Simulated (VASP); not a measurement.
A convergence study with VASP on ZrN (rock salt): a few settings are varied, all else stays as given below, so the limit is that of these other settings. The cell's lengths are 1 % over those of the tabulated start and one atom is moved, so it is off equilibrium.

```xyz
2
Lattice="0.0000 2.3129 2.3129 2.3129 0.0000 2.3129 2.3129 2.3129 0.0000" Properties=species:S:1:pos:R:3 pbc="T T T"
Zr     0.0000     0.0000     0.0000
N      2.3735     2.3129     2.3129
```

Calculation: PBE GGA, VASP's PBE PAW potentials (set 64) (plane waves; VASP 6.6.1). The last row used: 700 eV cut-off, 11×11×11 Γ-centred mesh, first-order Methfessel-Paxton smearing of 0.10 eV, potentials Zr_sv N.

```csv
setting,E (eV/atom),pressure (GPa),electronic steps
"ALGO = Normal, EDIFF = 1E-2",-10.1732,-5.33,9
"ALGO = Normal, EDIFF = 1E-3",-10.1731,-5.13,10
"ALGO = Normal, EDIFF = 1E-4",-10.1731,-4.24,11
"ALGO = Normal, EDIFF = 1E-5",-10.1730,-4.21,12
"ALGO = Normal, EDIFF = 1E-6",-10.1730,-4.23,13
"ALGO = Normal, EDIFF = 1E-8",-10.1730,-4.24,16
"ALGO = Normal, EDIFF = 1E-9",-10.1730,-4.24,16
"ALGO = Fast, EDIFF = 1E-2",-10.1720,-5.90,10
"ALGO = Fast, EDIFF = 1E-3",-10.1729,-4.86,12
"ALGO = Fast, EDIFF = 1E-4",-10.1730,-4.52,15
"ALGO = Fast, EDIFF = 1E-5",-10.1730,-4.34,17
"ALGO = Fast, EDIFF = 1E-6",-10.1730,-4.26,21
"ALGO = Fast, EDIFF = 1E-7",-10.1730,-4.25,23
"ALGO = Fast, EDIFF = 1E-8",-10.1730,-4.25,27
"ALGO = All, EDIFF = 1E-2",-10.1714,-2.97,12
"ALGO = All, EDIFF = 1E-3",-10.1728,-4.83,14
"ALGO = All, EDIFF = 1E-4",-10.1730,-4.33,17
"ALGO = All, EDIFF = 1E-5",-10.1730,-4.28,20
"ALGO = All, EDIFF = 1E-6",-10.1730,-4.26,23
"ALGO = All, EDIFF = 1E-7",-10.1730,-4.25,30
"ALGO = All, EDIFF = 1E-8",-10.1730,-4.24,33
"ALGO = All, EDIFF = 1E-9",-10.1730,-4.24,38
```

Left out are rungs that failed or repeat a setting and relaxations that didn't move; long series are thinned to 24 rows.

The compound is ZrN in the rock salt structure. The cell was not relaxed at this level, it is distorted from the ideal structure. The electron count is odd and the run is not spin-polarised, which forces a metal.
